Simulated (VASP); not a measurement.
# LuP (F-43m) in VASP: a series of runs, part 2 of 2

VASP 6.6.1. The steps go on from the part before.

**4. Single point, PBE (29.23 Å³/atom)**

This run uses another cell than the first one, of 29.23 Å³/atom.

The input, INCAR:

```
PREC = Accurate
ENCUT = 600
EDIFF = 1E-6
ISMEAR = 0
SIGMA = 0.05
LREAL = False
LASPH = True
NELM = 120
ALGO = Normal
ISIF = 2
LWAVE = False
LCHARG = False
GGA = PE
NBANDS = 22
GGA_COMPAT = False
```

The input, KPOINTS:

```
Automatic mesh
0
Gamma
  6 6 6
```

The input, POSCAR:

```
LuP
1.0
    0.0000000000      3.0803731370      3.0803731370
    3.0803731370      0.0000000000      3.0803731370
    3.0803731370      3.0803731370      0.0000000000
Lu P
1 1
Direct
    0.0000000000      0.0000000000      0.0000000000
    0.2500000000      0.2500000000      0.2500000000
```

Potentials or basis: VASP PAW PBE potentials, release 64 (Lu, P).

Command:

```sh
> cat potpaw_PBE.64/Lu/POTCAR potpaw_PBE.64/P/POTCAR > POTCAR
> mpirun -np 1 vasp_std > vasp.out
```

OUTCAR:

```text
PREC = Accurate
   ENCUT = 600
   EDIFF = 1E-6
   ISMEAR = 0
   LREAL = False
   LASPH = True
   NELM = 120
   ISIF = 2
   GGA = PE

 ion  position               nearest neighbor table
   1  0.000  0.000  0.000-   2 2.67   2 2.67   2 2.67   2 2.67
   2  0.250  0.250  0.250-   1 2.67   1 2.67   1 2.67   1 2.67

  LATTYP: Found a face centered cubic cell.
 ALAT       =     6.1607462740

  Lattice vectors:

 A1 = (   0.0000000000,   3.0803731370,   3.0803731370)
 A2 = (   3.0803731370,   0.0000000000,   3.0803731370)
 A3 = (   3.0803731370,   3.0803731370,   0.0000000000)

Analysis of symmetry for initial positions (statically):
=====================================================================
 Subroutine PRICEL returns:
 Original cell was already a primitive cell.

 Routine SETGRP: Setting up the symmetry group for a
 face centered cubic supercell.

 Subroutine GETGRP returns: Found 24 space group operations
 (whereof 24 operations were pure point group operations)
 out of a pool of 48 trial point group operations.

The static configuration has the point symmetry T_d .

Analysis of symmetry for dynamics (positions and initial velocities):
=====================================================================
 Subroutine PRICEL returns:
 Original cell was already a primitive cell.

 Routine SETGRP: Setting up the symmetry group for a
 face centered cubic supercell.

 Subroutine GETGRP returns: Found 24 space group operations
 (whereof 24 operations were pure point group operations)
 out of a pool of 48 trial point group operations.

The dynamic configuration has the point symmetry T_d .

 Subroutine INISYM returns: Found 24 space group operations
 (whereof 24 operations are pure point group operations),
 and found     1 'primitive' translations

----------------------------------------------------------------------------------------

                                     Primitive cell

  volume of cell :      58.4575

  direct lattice vectors                    reciprocal lattice vectors
     0.000000000  3.080373137  3.080373137    -0.162317998  0.162317998  0.162317998
     3.080373137  0.000000000  3.080373137     0.162317998 -0.162317998  0.162317998
     3.080373137  3.080373137  0.000000000     0.162317998  0.162317998 -0.162317998

  length of vectors
     4.356305468  4.356305468  4.356305468     0.281143019  0.281143019  0.281143019

  position of ions in fractional coordinates (direct lattice)
     0.000000000  0.000000000  0.000000000
     0.250000000  0.250000000  0.250000000

  ion indices of the primitive-cell ions
   primitive index   ion index
                 1           1
                 2           2

----------------------------------------------------------------------------------------

 KPOINTS: Automatic mesh

Automatic generation of k-mesh.
 Grid dimensions read from file:
 generate k-points for:    6    6    6

 Generating k-lattice:

  Cartesian coordinates                     Fractional coordinates (reciprocal lattice)
    -0.027053000  0.027053000  0.027053000     0.166666667  0.000000000  0.000000000
     0.027053000 -0.027053000  0.027053000     0.000000000  0.166666667  0.000000000
     0.027053000  0.027053000 -0.027053000     0.000000000  0.000000000  0.166666667

  Length of vectors
     0.046857170  0.046857170  0.046857170

  Shift w.r.t. Gamma in fractional coordinates (k-lattice)
     0.000000000  0.000000000  0.000000000

 Subroutine IBZKPT returns following result:
 ===========================================

 Found     16 irreducible k-points:

 Following reciprocal coordinates:
            Coordinates               Weight
  0.000000  0.000000  0.000000      1.000000
  0.166667  0.000000  0.000000      8.000000
  0.333333  0.000000  0.000000      8.000000
  0.500000  0.000000  0.000000      4.000000
  0.166667  0.166667  0.000000      6.000000
  0.333333  0.166667  0.000000     24.000000
[... 8 lines left out ...]
 -0.333333  0.333333  0.166667     24.000000
 -0.333333  0.500000  0.166667     12.000000
   k-points           NKPTS =     16   k-points in BZ     NKDIM =     16   number of bands    NBANDS=     22
   number of dos      NEDOS =    301   number of ions     NIONS =      2
   total plane-waves  NPLWV =  46656
   dimension x,y,z NGX =    36 NGY =   36 NGZ =   36
   dimension x,y,z NGXF=    72 NGYF=   72 NGZF=   72
   ions per type =               1   1
   NGX,Y,Z   is equivalent  to a cutoff of  13.74, 13.74, 13.74 a.u.
   NGXF,Y,Z  is equivalent  to a cutoff of  27.48, 27.48, 27.48 a.u.
 SYSTEM =  unknown system
   PREC   = accura    normal or accurate (medium, high low for compatibility)
   ISTART =      0    job   : 0-new  1-cont  2-samecut
   ICHARG =      2    charge: 1-file 2-atom 10-const
   ISPIN  =      1    spin polarized calculation?
   LNONCOLLINEAR =      F non collinear calculations
   LSORBIT =      F    spin-orbit coupling
   LASPH  =      T    aspherical Exc in radial PAW
   ENCUT  =  600.0 eV  44.10 Ry    6.64 a.u.   8.70  8.70  8.70*2*pi/ulx,y,z
   NELM   =    120;   NELMIN=  2; NELMDL= -5     # of ELM steps
   EDIFF  = 0.1E-05   stopping-criterion for ELM
   LREAL  =      F    real-space projection
   EDIFFG = 0.1E-04   stopping-criterion for IOM
   NSW    =      0    number of steps for IOM
   IBRION =     -1    ionic relax: 0-MD 1-quasi-New 2-CG
   NFREE  =      0    steps in history (QN), initial steepest desc. (CG)
   ISIF   =      2    stress and relaxation
   ISYM   =      2    0-nonsym 1-usesym 2-fastsym
   POTIM  = 0.5000    time-step for ionic-motion
   TEBEG  =    0.0;   TEEND  =   0.0 temperature during run
   PSTRESS=    0.0 pullay stress
   NELECT =      30.0000    total number of electrons
   NUPDOWN=      -1.0000    fix difference up-down
   EMIN   =  10.00;   EMAX   =-10.00  energy-range for DOS
   EFERMI =   0.00;   METHOD = LEGACY
   ISMEAR =     0;   SIGMA  =   0.05  broadening in eV -4-tet -1-fermi 0-gaus
   EFERMI_NEDOS =   21; number of points for ismear=-14 and -15
   IALGO  =     38    algorithm
   IMIX   =      4    mixing-type and parameters
     AMIX     =   0.40;   BMIX     =  1.00
     AMIX_MAG =   1.60;   BMIX_MAG =  1.00
  volume/ion in A,a.u.               =      29.23       197.25
  Fermi-wavevector in a.u.,A,eV,Ry     =   1.310696  2.476856 23.373770  1.717924
  Thomas-Fermi vector in A             =   2.441208
   LORBIT       =      0    0 simple, 1 ext, 2 COOP (PROOUT), +10 PAW based schemes
   GGA     = PE    functional components
   LHFCALC =     F    Hartree Fock is set to
   AEXX    =    0.0000 exact exchange contribution
   IVDW    =     0    specifies the selected vdW correction
   LEPSILON=     F    determine dielectric tensor
   LRPA    =     F    only Hartree local field effects (RPA)
 non-spin polarized calculation
 Gauss-broadening in eV      SIGMA  =   0.05
  energy-cutoff  :      600.00
  volume of cell :       58.46
 maximum number of plane-waves:      1964
   NGX = 17   NGY = 17   NGZ = 17

 number of electron      30.0000002 magnetization

 Free energy of the ion-electron system (eV)
  ---------------------------------------------------
  ext. energy  EPLUGINS =         0.00000000
  ---------------------------------------------------
  free energy    TOTEN  =       -11.96432734 eV

  energy without entropy =      -11.96432734  energy(sigma->0) =      -11.96432734

 E-fermi :   1.3845     XC(G=0):  -9.1168

 val. band max:        0.9964049436   @ k =   0.5000   0.5000   0.0000
 cond. band min:       2.6835691223   @ k =   0.5000   0.5000   0.0000
 fundamental gap:      1.6871641787
 Fermi energy:         1.3844923433

 k-point     1 :       0.0000    0.0000    0.0000
  band No.  band energies     occupation
      1     -54.0861      2.00000
      2     -24.7471      2.00000
      3     -24.7471      2.00000
      4     -24.7471      2.00000
      5      -7.9088      2.00000
      6      -2.7935      2.00000
[... 14 lines left out ...]
     21       8.5354      0.00000
     22      10.2055      0.00000

 k-point     2 :       0.1667    0.0000    0.0000
  band No.  band energies     occupation
      1     -54.0859      2.00000
      2     -24.7612      2.00000
      3     -24.7492      2.00000
      4     -24.7492      2.00000
      5      -7.7177      2.00000
      6      -2.7937      2.00000
[... 342 lines left out ...]
 k-point    16 :      -0.3333    0.5000    0.1667
  band No.  band energies     occupation
      1     -54.0848      2.00000
      2     -24.7961      2.00000
      3     -24.7741      2.00000
      4     -24.7672      2.00000
      5      -6.7958      2.00000
      6      -2.8243      2.00000
[... 14 lines left out ...]
     21      10.2226      0.00000
     22      10.5171      0.00000

------------------------ aborting loop because EDIFF is reached ----------------------------------------

  FORCE on cell =-STRESS in cart. coord.  units (eV):
  Direction    XX          YY          ZZ          XY          YZ          ZX
  --------------------------------------------------------------------------------------
  -------------------------------------------------------------------------------------
  Total        0.0880207      0.0880207      0.0880207      0.0000000      0.0000000     -0.0000000
  in kB        2.4124328      2.4124328      2.4124328      0.0000000      0.0000000     -0.0000000
  external PRESSURE =       2.4124328 kB  Pullay stress =       0.0000000 kB

 VOLUME and BASIS-vectors are now :
 -----------------------------------------------------------------------------
  energy-cutoff  :      600.00
  volume of cell :       58.46
      direct lattice vectors                 reciprocal lattice vectors
     0.000000000  3.080373137  3.080373137    -0.162317998  0.162317998  0.162317998
     3.080373137  0.000000000  3.080373137     0.162317998 -0.162317998  0.162317998
     3.080373137  3.080373137  0.000000000     0.162317998  0.162317998 -0.162317998

 POSITION                                       TOTAL-FORCE (eV/Angst)
 -----------------------------------------------------------------------------------
      0.00000      0.00000      0.00000         0.000000     -0.000000     -0.000000
      1.54019      1.54019      1.54019        -0.000000      0.000000      0.000000
 -----------------------------------------------------------------------------------
    total drift:                                0.000000      0.000000      0.000000

  FREE ENERGIE OF THE ION-ELECTRON SYSTEM (eV)
  ---------------------------------------------------
  free  energy   TOTEN  =       -11.9643273395 eV

  energy  without entropy=      -11.9643273395  energy(sigma->0) =      -11.96432734
```

OSZICAR:

```text
N       E                     dE             d eps       ncg     rms          rms(c)
DAV:   1     0.162446808768E+03    0.16245E+03   -0.13112E+04   906   0.454E+03
DAV:   2     0.269447856810E+01   -0.15975E+03   -0.15119E+03   778   0.521E+02
DAV:   3    -0.121398767778E+02   -0.14834E+02   -0.14632E+02   836   0.969E+01
DAV:   4    -0.129586922555E+02   -0.81882E+00   -0.81541E+00  1088   0.197E+01
DAV:   5    -0.129803855831E+02   -0.21693E-01   -0.21681E-01   912   0.295E+00    0.661E+00
DAV:   6    -0.119993340741E+02    0.98105E+00   -0.16980E+00  1194   0.363E+01    0.363E+00
DAV:   7    -0.119596229280E+02    0.39711E-01   -0.72374E-01   822   0.437E+00    0.174E+00
DAV:   8    -0.119638114515E+02   -0.41885E-02   -0.75298E-02  1110   0.331E+00    0.346E-01
DAV:   9    -0.119639266130E+02   -0.11516E-03   -0.52028E-03  1124   0.105E+00    0.172E-01
DAV:  10    -0.119641644541E+02   -0.23784E-03   -0.94718E-04  1064   0.328E-01    0.669E-02
DAV:  11    -0.119643316227E+02   -0.16717E-03   -0.35149E-04   906   0.174E-01    0.315E-02
DAV:  12    -0.119643258511E+02    0.57716E-05   -0.50270E-05  1148   0.974E-02    0.106E-02
DAV:  13    -0.119643274173E+02   -0.15662E-05   -0.82975E-06   858   0.200E-02    0.614E-03
DAV:  14    -0.119643273395E+02    0.77841E-07   -0.43726E-07   564   0.457E-03
   1 F= -.11964327E+02 E0= -.11964327E+02  d E =-.537196E-29
```

stdout:

```text
POSCAR found type information on POSCAR LuP
 POSCAR found :  2 types and       2 ions
 scaLAPACK will be used
 LDA part: xc-table for (Slater+PW92), standard interpolation
 POSCAR, INCAR and KPOINTS ok, starting setup
 FFT: planning ... GRIDC
 FFT: planning ... GRID_SOFT
 FFT: planning ... GRID
 WAVECAR not read
 entering main loop
```

Wall time 60 s (1 thread of Intel Xeon 8259CL, shared host); peak memory 0.22 GiB.

What came out:

* Free energy: -11.9643 eV
* Pressure: 0.2 GPa
* Band gap on the k mesh: 1.69 eV

Levels at points of the mesh, in eV from the valence-band top:
| k point | band 11 | band 12 | band 13 | band 14 | band 15 | band 16 | band 17 | band 18 | band 19 | band 20 |
| --- | --- | --- | --- | --- | --- | --- | --- | --- | --- | --- |
| (0.00, 0.00, 0.00) | -3.75 | -3.75 | -0.70 | -0.70 | -0.70 | 3.04 | 3.84 | 3.84 | 7.54 | 7.54 |
| (0.50, 0.00, 0.00) | -3.76 | -3.75 | -2.10 | -0.41 | -0.41 | 3.66 | 4.24 | 4.24 | 5.51 | 5.71 |
| (0.50, 0.50, 0.00) | -3.77 | -3.74 | -2.34 | 0.00 | 0.00 | 1.69 | 3.29 | 5.11 | 5.11 | 5.20 |

Caveat: spin-orbit coupling is left out, which moves the levels of the heavy elements.

**5. Single point, PBE+D3(BJ)**

This run uses another cell than the first one, of 28.90 Å³/atom.

The input, INCAR:

```
SYSTEM = LuP
PREC = Accurate
ENCUT = 600
EDIFF = 1E-6
ISMEAR = 0
SIGMA = 0.05
LREAL = .False.
LASPH = .True.
NELM = 120
ALGO = Normal
ISIF = 2
LWAVE = .False.
LCHARG = .True.
GGA = PE
IVDW = 12
LELF = .True.
LVHAR = .True.
NBANDS = 22
GGA_COMPAT = .False.
```

The input, KPOINTS:

```
Automatic mesh
0
Gamma
  6 6 6
  0 0 0
```

The input, POSCAR:

```
LuP
1.0
    0.0000000000      3.0686343517      3.0686343517
    3.0686343517      0.0000000000      3.0686343517
    3.0686343517      3.0686343517      0.0000000000
Lu P
1 1
Direct
    0.0000000000      0.0000000000      0.0000000000
    0.2500000000      0.2500000000      0.2500000000
```

Command:

```sh
> cat potpaw_PBE.64/Lu/POTCAR potpaw_PBE.64/P/POTCAR > POTCAR
> mpirun -np 1 vasp_std > vasp.out
```

It took 47 s on 1 thread of Intel Xeon 8259CL, shared host; peak memory 0.23 GiB.

Results (log left out):

```yaml
Free_energy: -12.5496 eV
Pressure: -0.9 GPa
Band_gap_on_the_k_mesh: 1.67 eV
Dispersion_energy_per_atom: -0.294 eV
```

Levels at points of the mesh, in eV from the valence-band top:
```
           k point  band 12  band 13  band 14  band 15  band 16  band 17  band 18  band 19
(0.00, 0.00, 0.00)    -3.72    -0.72    -0.72    -0.72     3.08     3.85     3.85     7.58
(0.50, 0.00, 0.00)    -3.72    -2.12    -0.43    -0.43     3.68     4.26     4.26     5.54
(0.50, 0.50, 0.00)    -3.72    -2.37     0.00     0.00     1.67     3.31     5.14     5.14
```

Caveat: spin-orbit coupling is left out, which moves the levels of the heavy elements. A k mesh can miss the band edges.

**6. Overview**

| level | cell | gap on the mesh (eV) | pressure (GPa) |
| --- | --- | --- | --- |
| PBE | a = 4.330 Å, angles 60.0°, 2 atoms | 1.66 | 1.3 |
| PBE | a = 4.341 Å, angles 60.0°, 2 atoms | 1.67 | 0.9 |
| PBE | a = 4.356 Å, angles 60.0°, 2 atoms | 1.69 | 0.2 |
| PBE+D3(BJ) | a = 4.340 Å, angles 60.0°, 2 atoms | 1.67 | -0.9 |

Alike in all rows: task single point; potentials or basis VASP PAW PBE potentials, release 64 (Lu, P); no spin polarisation; k mesh 6 × 6 × 6; cutoff (eV) 600; smearing gaussian 0.05 eV.

Caveats: spin-orbit coupling is left out, which moves the levels of the heavy elements.

Absolute energies hang on the potentials; compare differences alone.
